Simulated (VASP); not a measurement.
# Cd3O4 (R-3m) in VASP: notebook

Runs on Cd3O4. Level: PBE. Tasks: single point.

Program: VASP 6.6.1. These are calculated values, not measurements. Logs are shortened: lines on timing, memory, paths and dates and some standing lists are left out, and cuts for length are marked.

## (1) The cell of the first run

The structure is trigonal, space group R-3m (No. 166). Conventional cell: a = 3.433 Å, b = 3.433 Å, c = 27.950 Å, α = 90.00°, β = 90.00°, γ = 120.00°. Cd (site symmetry -3m) has 6 O at 2.36 Å within 3.1 Å. Cd (site symmetry 3m) has 6 O at 2.17 to 2.49 Å within 2.9 Å. Within 2.9 Å of O (site symmetry 3m) lie 3 Cd at 2.17 Å and 3 O at 2.79 Å. Within 3.3 Å of O (site symmetry 3m) lie 6 Cd at 2.36 to 2.49 Å and 6 O at 3.11 to 3.23 Å.

## (2) Single point, PBE

INCAR reads:

```
PREC = Accurate
ENCUT = 520
EDIFF = 1E-6
ISMEAR = 0
SIGMA = 0.1
LREAL = F
LASPH = T
NELM = 80
ALGO = Normal
ISIF = 2
LWAVE = F
LCHARG = F
GGA = PE
NBANDS = 39
```

KPOINTS reads:

```
regular mesh
0
Gamma
  6 6 6
```

POSCAR reads:

```
Cd3O4
1.0
    1.7164753218      0.9910074891      9.3167379374
   -1.7164753218      0.9910074891      9.3167379374
    0.0000000000     -1.9820149782      9.3167379374
Cd O
3 4
Direct
    0.0000000000      0.0000000000      0.0000000000
    0.5668315852      0.5668315852      0.5668315852
    0.4331684148      0.4331684148      0.4331684148
    0.8683495138      0.8683495138      0.8683495138
    0.1316504862      0.1316504862      0.1316504862
    0.7124018247      0.7124018247      0.7124018247
    0.2875981753      0.2875981753      0.2875981753
```

Potentials or basis: VASP PAW PBE potentials, release 64 (Cd, O).

Run with:

```sh
> cat potpaw_PBE.64/Cd/POTCAR potpaw_PBE.64/O/POTCAR > POTCAR
> mpirun -np 1 vasp_std > vasp.out
```

OUTCAR:

```text
PREC = Accurate
   ENCUT = 520
   EDIFF = 1E-6
   ISMEAR = 0
   LREAL = F
   LASPH = T
   NELM = 80
   ISIF = 2
   GGA = PE

 ion  position               nearest neighbor table
   1  0.000  0.000  0.000-   6 2.36   6 2.36   7 2.36   7 2.36   6 2.36   7 2.36   3 3.42   2 3.42
                             3 3.42   2 3.42   3 3.42   2 3.42
   2  0.567  0.567  0.567-   4 2.17   4 2.17   4 2.17   7 2.49   7 2.49   7 2.49   1 3.42   1 3.42
                             1 3.42   3 3.74
   3  0.433  0.433  0.433-   5 2.17   5 2.17   5 2.17   6 2.49   6 2.49   6 2.49   1 3.42   1 3.42
                             1 3.42   2 3.74
   4  0.868  0.868  0.868-   2 2.17   2 2.17   2 2.17
   5  0.132  0.132  0.132-   3 2.17   3 2.17   3 2.17
   6  0.712  0.712  0.712-   1 2.36   1 2.36   1 2.36   3 2.49   3 2.49   3 2.49
   7  0.288  0.288  0.288-   1 2.36   1 2.36   1 2.36   2 2.49   2 2.49   2 2.49

  LATTYP: Found a trigonal (rhomboedric) cell.
 ALAT       =     9.5252290874
 COS(alpha) =     0.9350537224

  Lattice vectors:

 A1 = (   1.7164753218,   0.9910074891,   9.3167379374)
 A2 = (  -1.7164753218,   0.9910074891,   9.3167379374)
 A3 = (   0.0000000000,  -1.9820149782,   9.3167379374)

Analysis of symmetry for initial positions (statically):
=====================================================================
 Subroutine PRICEL returns:
 Original cell was already a primitive cell.

 Routine SETGRP: Setting up the symmetry group for a
 trigonal (rhombohedral) supercell.

 Subroutine GETGRP returns: Found 12 space group operations
 (whereof 12 operations were pure point group operations)
 out of a pool of 12 trial point group operations.

The static configuration has the point symmetry D_3d.

Analysis of symmetry for dynamics (positions and initial velocities):
=====================================================================
 Subroutine PRICEL returns:
 Original cell was already a primitive cell.

 Routine SETGRP: Setting up the symmetry group for a
 trigonal (rhombohedral) supercell.

 Subroutine GETGRP returns: Found 12 space group operations
 (whereof 12 operations were pure point group operations)
 out of a pool of 12 trial point group operations.

The dynamic configuration has the point symmetry D_3d.

 Subroutine INISYM returns: Found 12 space group operations
 (whereof 12 operations are pure point group operations),
 and found     1 'primitive' translations

----------------------------------------------------------------------------------------

                                     Primitive cell

  volume of cell :      95.0889

  direct lattice vectors                    reciprocal lattice vectors
     1.716475322  0.991007489  9.316737937     0.291294605  0.168179018  0.035777902
    -1.716475322  0.991007489  9.316737937    -0.291294605  0.168179018  0.035777902
     0.000000000 -1.982014978  9.316737937     0.000000000 -0.336358037  0.035777902

  length of vectors
     9.525229087  9.525229087  9.525229087     0.338255506  0.338255506  0.338255506

  position of ions in fractional coordinates (direct lattice)
     0.000000000  0.000000000  0.000000000
     0.566831585  0.566831585  0.566831585
     0.433168415  0.433168415  0.433168415
     0.868349514  0.868349514  0.868349514
     0.131650486  0.131650486  0.131650486
     0.712401825  0.712401825  0.712401825
     0.287598175  0.287598175  0.287598175

  ion indices of the primitive-cell ions
   primitive index   ion index
                 1           1
                 2           2
                 3           3
                 4           4
                 5           5
                 6           6
                 7           7

----------------------------------------------------------------------------------------

 KPOINTS: regular mesh

Automatic generation of k-mesh.
 Grid dimensions read from file:
 generate k-points for:    6    6    6

 Generating k-lattice:

  Cartesian coordinates                     Fractional coordinates (reciprocal lattice)
     0.048549101  0.028029836  0.005962984     0.166666667  0.000000000  0.000000000
    -0.048549101  0.028029836  0.005962984     0.000000000  0.166666667  0.000000000
     0.000000000 -0.056059673  0.005962984     0.000000000  0.000000000  0.166666667

  Length of vectors
     0.056375918  0.056375918  0.056375918

  Shift w.r.t. Gamma in fractional coordinates (k-lattice)
     0.000000000  0.000000000  0.000000000

 Subroutine IBZKPT returns following result:
 ===========================================

 Found     32 irreducible k-points:

 Following reciprocal coordinates:
            Coordinates               Weight
  0.000000  0.000000  0.000000      1.000000
  0.166667 -0.000000  0.000000      6.000000
  0.333333 -0.000000  0.000000      6.000000
  0.500000 -0.000000  0.000000      3.000000
  0.166667  0.166667  0.000000      6.000000
  0.333333  0.166667  0.000000     12.000000
[... 16 lines left out ...]
  0.500000  0.500000  0.166667      6.000000
 -0.333333  0.500000  0.166667     12.000000
 [... further k-points ...]
   k-points           NKPTS =     32   k-points in BZ     NKDIM =     32   number of bands    NBANDS=     39
   number of dos      NEDOS =    301   number of ions     NIONS =      7
   total plane-waves  NPLWV = 373248
   dimension x,y,z NGX =    72 NGY =   72 NGZ =   72
   dimension x,y,z NGXF=   144 NGYF=  144 NGZF=  144
   ions per type =               3   4
   NGX,Y,Z   is equivalent  to a cutoff of  12.57, 12.57, 12.57 a.u.
   NGXF,Y,Z  is equivalent  to a cutoff of  25.13, 25.13, 25.13 a.u.
 SYSTEM =  unknown system
   PREC   = accura    normal or accurate (medium, high low for compatibility)
   ISTART =      0    job   : 0-new  1-cont  2-samecut
   ICHARG =      2    charge: 1-file 2-atom 10-const
   ISPIN  =      1    spin polarized calculation?
   LNONCOLLINEAR =      F non collinear calculations
   LSORBIT =      F    spin-orbit coupling
   LASPH  =      T    aspherical Exc in radial PAW
   ENCUT  =  520.0 eV  38.22 Ry    6.18 a.u.  17.71 17.71 17.71*2*pi/ulx,y,z
   NELM   =     80;   NELMIN=  2; NELMDL= -5     # of ELM steps
   EDIFF  = 0.1E-05   stopping-criterion for ELM
   LREAL  =      F    real-space projection
   EDIFFG = 0.1E-04   stopping-criterion for IOM
   NSW    =      0    number of steps for IOM
   IBRION =     -1    ionic relax: 0-MD 1-quasi-New 2-CG
   NFREE  =      0    steps in history (QN), initial steepest desc. (CG)
   ISIF   =      2    stress and relaxation
   ISYM   =      2    0-nonsym 1-usesym 2-fastsym
   POTIM  = 0.5000    time-step for ionic-motion
   TEBEG  =    0.0;   TEEND  =   0.0 temperature during run
   PSTRESS=    0.0 pullay stress
   NELECT =      60.0000    total number of electrons
   NUPDOWN=      -1.0000    fix difference up-down
   EMIN   =  10.00;   EMAX   =-10.00  energy-range for DOS
   EFERMI =   0.00;   METHOD = LEGACY
   ISMEAR =     0;   SIGMA  =   0.10  broadening in eV -4-tet -1-fermi 0-gaus
   EFERMI_NEDOS =   21; number of points for ismear=-14 and -15
   IALGO  =     38    algorithm
   IMIX   =      4    mixing-type and parameters
     AMIX     =   0.40;   BMIX     =  1.00
     AMIX_MAG =   1.60;   BMIX_MAG =  1.00
  volume/ion in A,a.u.               =      13.58        91.67
  Fermi-wavevector in a.u.,A,eV,Ry     =   1.404156  2.653470 26.825984  1.971654
  Thomas-Fermi vector in A             =   2.526746
   LORBIT       =      0    0 simple, 1 ext, 2 COOP (PROOUT), +10 PAW based schemes
   GGA     = PE    functional components
   LHFCALC =     F    Hartree Fock is set to
   AEXX    =    0.0000 exact exchange contribution
   IVDW    =     0    specifies the selected vdW correction
   LEPSILON=     F    determine dielectric tensor
   LRPA    =     F    only Hartree local field effects (RPA)
 non-spin polarized calculation
 Gauss-broadening in eV      SIGMA  =   0.10
  energy-cutoff  :      520.00
  volume of cell :       95.09
 maximum number of plane-waves:      2582
   NGX = 35   NGY = 35   NGZ = 35

 number of electron      60.0000002 magnetization

 Free energy of the ion-electron system (eV)
  ---------------------------------------------------
  ext. energy  EPLUGINS =         0.00000000
  ---------------------------------------------------
  free energy    TOTEN  =       -25.76612881 eV

  energy without entropy =      -25.72017160  energy(sigma->0) =      -25.74315020

 E-fermi :   0.8134     XC(G=0): -11.0492

 val. band max:        0.8113474246   @ k =  -0.1667   0.1667   0.1667
 cond. band min:       0.8167596147   @ k =   0.3333   0.1667   0.1667
 fundamental gap:      0.0054121901
 Fermi energy:         0.8133859278

 k-point     1 :       0.0000    0.0000    0.0000
  band No.  band energies     occupation
      1     -16.3141      2.00000
      2     -15.8411      2.00000
      3     -15.7803      2.00000
      4     -15.2203      2.00000
      5      -6.3451      2.00000
      6      -6.3451      2.00000
[... 31 lines left out ...]
     38      12.8793      0.00000
     39      14.0558      0.00000

 k-point     2 :       0.1667   -0.0000    0.0000
  band No.  band energies     occupation
      1     -16.1709      2.00000
      2     -15.7890      2.00000
      3     -15.7222      2.00000
      4     -15.2655      2.00000
      5      -6.2748      2.00000
      6      -6.2197      2.00000
[... 31 lines left out ...]
     38      12.3100      0.00000
     39      13.2171      0.00000

 k-point     3 :       0.3333   -0.0000    0.0000
  band No.  band energies     occupation
      1     -15.8564      2.00000
      2     -15.6608      2.00000
      3     -15.6370      2.00000
      4     -15.3609      2.00000
      5      -6.2135      2.00000
      6      -6.1465      2.00000
[... 832 lines left out ...]
 k-point    23 :       0.5000    0.5000    0.1667
  band No.  band energies     occupation
      1     -15.8003      2.00000
      2     -15.7870      2.00000
      3     -15.5533      2.00000
      4     -15.3745      2.00000
      5      -6.2232      2.00000
      6      -6.1343      2.00000
[... 31 lines left out ...]
     38      11.3082      0.00000
     39      12.1252      0.00000

 k-point    24 :      -0.3333    0.5000    0.1667
  band No.  band energies     occupation
      1     -15.6667      2.00000
      2     -15.6298      2.00000
      3     -15.5754      2.00000
      4     -15.4203      2.00000
      5      -6.1818      2.00000
      6      -6.1040      2.00000
[... 31 lines left out ...]
     38      10.5893      0.00000
     39      11.4935      0.00000

 [... further k-points ...]

------------------------ aborting loop because EDIFF is reached ----------------------------------------

  FORCE on cell =-STRESS in cart. coord.  units (eV):
  Direction    XX          YY          ZZ          XY          YZ          ZX
  --------------------------------------------------------------------------------------
  -------------------------------------------------------------------------------------
  Total        0.8996436      0.8996436      0.3865350      0.0000000     -0.0000000      0.0000000
  in kB       15.1583337     15.1583337      6.5128308      0.0000000     -0.0000000      0.0000000
  external PRESSURE =      12.2764994 kB  Pullay stress =       0.0000000 kB

 VOLUME and BASIS-vectors are now :
 -----------------------------------------------------------------------------
  energy-cutoff  :      520.00
  volume of cell :       95.09
      direct lattice vectors                 reciprocal lattice vectors
     1.716475322  0.991007489  9.316737937     0.291294605  0.168179018  0.035777902
    -1.716475322  0.991007489  9.316737937    -0.291294605  0.168179018  0.035777902
     0.000000000 -1.982014978  9.316737937     0.000000000 -0.336358037  0.035777902

 POSITION                                       TOTAL-FORCE (eV/Angst)
 -----------------------------------------------------------------------------------
      0.00000      0.00000      0.00000         0.000000      0.000000      0.000000
      0.00000      0.00000     15.84306         0.000000      0.000000      0.060354
      0.00000      0.00000     12.10715         0.000000     -0.000000     -0.060354
      0.00000      0.00000     24.27055         0.000000     -0.000000     -0.097130
      0.00000      0.00000      3.67966         0.000000      0.000000      0.097130
      0.00000      0.00000     19.91178         0.000000      0.000000      0.022930
      0.00000      0.00000      8.03843         0.000000      0.000000     -0.022930
 -----------------------------------------------------------------------------------
    total drift:                               -0.000000     -0.000000      0.000000

  FREE ENERGIE OF THE ION-ELECTRON SYSTEM (eV)
  ---------------------------------------------------
  free  energy   TOTEN  =       -25.7661288052 eV

  energy  without entropy=      -25.7201716000  energy(sigma->0) =      -25.74315020
```

Run time: 18 min. Hardware: 1 thread of Intel Xeon Platinum 8259CL at 2.50GHz (Skylake/Cascade Lake), shared host; peak memory 0.73 GiB.

Results:

| Quantity | Value |
| --- | --- |
| Free energy | -25.7661 eV |
| Pressure | 1.2 GPa |
| Largest force | 0.097 eV/Å |
| Band gap on the k mesh | zero (bands 30 and 31 overlap by 0.40 eV) |

Forces in eV/Å, atoms in the order of the input:
```
Cd   0.000  0.000  0.000
Cd   0.000  0.000  0.060
Cd   0.000  0.000 -0.060
O    0.000  0.000 -0.097
O    0.000  0.000  0.097
O    0.000  0.000  0.023
O    0.000  0.000 -0.023
```

Levels at points of the mesh, in eV from the Fermi level:
```
           k point  band 26  band 27  band 28  band 29  band 30  band 31  band 32  band 33  band 34  band 35
(0.00, 0.00, 0.00)    -0.67    -0.20     0.03     0.03     0.19     0.19     1.16     3.89     4.76     6.67
(0.50, 0.00, 0.00)    -1.55    -1.47    -0.47    -0.22    -0.07    -0.06     4.91     5.71     6.84     6.89
(0.50, 0.50, 0.00)    -1.17    -1.01    -0.75    -0.69    -0.08     0.16     4.93     5.77     6.79     6.95
(0.50, 0.50, 0.50)    -0.58    -0.58    -0.12    -0.12     0.28     0.28     2.02     2.95     5.60     6.18
```

Caveat: semilocal functionals underestimate gaps, so a narrow gap can read as zero.

## (3) Single point, PBE

This run uses another cell than the first one, of 15.29 Å³/atom.

INCAR reads:

```
  ALGO = Normal
  EDIFF = 1E-7
  ENCUT = 520
  GGA = PE
  ISIF = 2
  ISMEAR = 0
  LASPH = T
  LCHARG = T
  LELF = T
  LREAL = F
  LVHAR = T
  LWAVE = F
  NBANDS = 39
  NELM = 60
  PREC = Accurate
  SIGMA = 0.1
```

KPOINTS reads:

```
k-points
0
Gamma
  6 6 6
```

POSCAR reads:

```
Cd3O4
1.0
    1.7388304875      1.0039142501     10.2204921368
   -1.7388304875      1.0039142501     10.2204921368
    0.0000000000     -2.0078285000     10.2204921368
Cd O
3 4
Direct
    0.0000000000      0.0000000000      0.0000000000
    0.5714000000      0.5714000000      0.5714000000
    0.4286000000      0.4286000000      0.4286000000
    0.8571000000      0.8571000000      0.8571000000
    0.1429000000      0.1429000000      0.1429000000
    0.7143000000      0.7143000000      0.7143000000
    0.2857000000      0.2857000000      0.2857000000
```

Potentials or basis: VASP PAW PBE potentials, release 64 (Cd, O).

Run with:

```sh
> cat potpaw_PBE.64/Cd/POTCAR potpaw_PBE.64/O/POTCAR > POTCAR
> mpirun -np 1 vasp_std > vasp.out
```

Wall time 17 min (1 thread of Intel Xeon Platinum 8259CL at 2.50GHz (Skylake/Cascade Lake), shared host); peak memory 0.9 GiB.

It converged, with:

```yaml
Free_energy: -24.5284 eV
Pressure: -11.9 GPa
Largest_force: 1.302 eV/Å
Band_gap_on_the_k_mesh: zero (bands 30 and 31 overlap by 0.08 eV)
```

Forces in eV/Å, atoms in the order of the input:
```
Cd   0.000  0.000  0.000
Cd   0.000  0.000 -1.008
Cd   0.000  0.000  1.008
O    0.000  0.000  1.302
O    0.000  0.000 -1.302
O    0.000  0.000 -0.090
O    0.000  0.000  0.090
```

Stress tensor (GPa, compression positive):
```
-10.08   0.00   0.00
  0.00 -10.08   0.00
  0.00   0.00 -15.60
```

Levels at points of the mesh, in eV from the Fermi level:
```csv
k point,band 28,band 29,band 30,band 31,band 32,band 33
"(0.00, 0.00, 0.00)",-0.61,-0.61,0.02,0.02,0.02,2.41
"(0.50, 0.00, 0.00)",-0.72,-0.62,-0.04,0.10,3.31,4.16
"(0.50, 0.50, 0.00)",-1.05,-0.43,-0.31,0.15,3.35,4.25
"(0.50, 0.50, 0.50)",-0.77,-0.77,0.04,0.04,0.72,1.70
```

Caveat: the cell stands under tension; semilocal functionals underestimate gaps, so a narrow gap can read as zero; forces of over 1 eV/Å act on the atoms, so gaps and moduli don't describe the material at rest.

## (4) Single point, PBE

INCAR reads:

```
SYSTEM = Cd3O4
  PREC = Accurate
  ENCUT = 520
  EDIFF = 1E-6
  ISMEAR = 0
  SIGMA = 0.1
  LREAL = .FALSE.
  LASPH = .TRUE.
  NELM = 100
  ALGO = Normal
  ISIF = 2
  LWAVE = .FALSE.
  LCHARG = .TRUE.
  GGA = PE
  LELF = .TRUE.
  LVHAR = .TRUE.
  NBANDS = 39
```

KPOINTS reads:

```
regular mesh
0
G
  12 12 12
  0 0 0
```

POSCAR reads:

```
Cd3O4
1.0
    1.7184900133      0.9921706718      9.2792051522
   -1.7184900133      0.9921706718      9.2792051522
    0.0000000000     -1.9843413436      9.2792051522
Cd O
3 4
Direct
    0.0000000000      0.0000000000      0.0000000000
    0.5668224335      0.5668224335      0.5668224335
    0.4331775665      0.4331775665      0.4331775665
    0.8683799148      0.8683799148      0.8683799148
    0.1316200852      0.1316200852      0.1316200852
    0.7124422472      0.7124422472      0.7124422472
    0.2875577528      0.2875577528      0.2875577528
```

Run with:

```sh
> cat potpaw_PBE.64/Cd/POTCAR potpaw_PBE.64/O/POTCAR > POTCAR
> mpirun -np 1 vasp_std > vasp.out
```

It took 85 min on 1 thread of Intel Xeon Platinum 8259CL at 2.50GHz (Skylake/Cascade Lake), shared host; peak memory 1.1 GiB.

Results (log left out):

```yaml
Free_energy: -25.7426 eV
Pressure: 1.4 GPa
Largest_force: 0.122 eV/Å
Band_gap_on_the_k_mesh: zero (bands 30 and 31 overlap by 0.46 eV)
```

Forces in eV/Å, atoms in the order of the input:
```
Cd   0.000  0.000  0.000
Cd   0.000  0.000  0.067
Cd   0.000  0.000 -0.067
O    0.000  0.000 -0.122
O    0.000  0.000  0.122
O    0.000  0.000  0.031
O    0.000  0.000 -0.031
```

Stress tensor (GPa, compression positive):
```
1.66 0.00 0.00
0.00 1.66 0.00
0.00 0.00 0.93
```

Levels at points of the mesh, in eV from the Fermi level:
| k point | band 28 | band 29 | band 30 | band 31 | band 32 | band 33 |
| --- | --- | --- | --- | --- | --- | --- |
| (0.00, 0.00, 0.00) | 0.03 | 0.03 | 0.19 | 0.19 | 1.16 | 3.89 |
| (0.50, 0.00, 0.00) | -0.48 | -0.22 | -0.07 | -0.07 | 4.92 | 5.71 |
| (0.50, 0.50, 0.00) | -0.75 | -0.69 | -0.09 | 0.16 | 4.94 | 5.77 |
| (0.50, 0.50, 0.50) | -0.13 | -0.13 | 0.28 | 0.28 | 2.02 | 2.95 |

Caveat: semilocal functionals underestimate gaps, so a narrow gap can read as zero.

## (5) Summary

```csv
cell,k mesh,gap on the mesh (eV),pressure (GPa),largest force (eV/Å)
"a = 9.525 Å, angles 20.8°, 7 atoms, atomic positions A",6 × 6 × 6,none,1.2,0.10
"a = 10.416 Å, angles 19.2°, 7 atoms, atomic positions B",6 × 6 × 6,none,-11.9,1.30
"a = 9.489 Å, angles 20.9°, 7 atoms, atomic positions A",12 × 12 × 12,none,1.4,0.12
```

Alike in all rows: task single point; level PBE; potentials or basis VASP PAW PBE potentials, release 64 (Cd, O); no spin polarisation; cutoff (eV) 520; smearing gaussian 0.1 eV.

Caveats: semilocal functionals underestimate gaps, so a narrow gap can read as zero; the cell stands under tension (at least some runs); forces of over 1 eV/Å act on the atoms, so gaps and moduli don't describe the material at rest (at least some runs).

Total energies depend on the potentials used, so only differences within one code and one set of settings carry meaning.
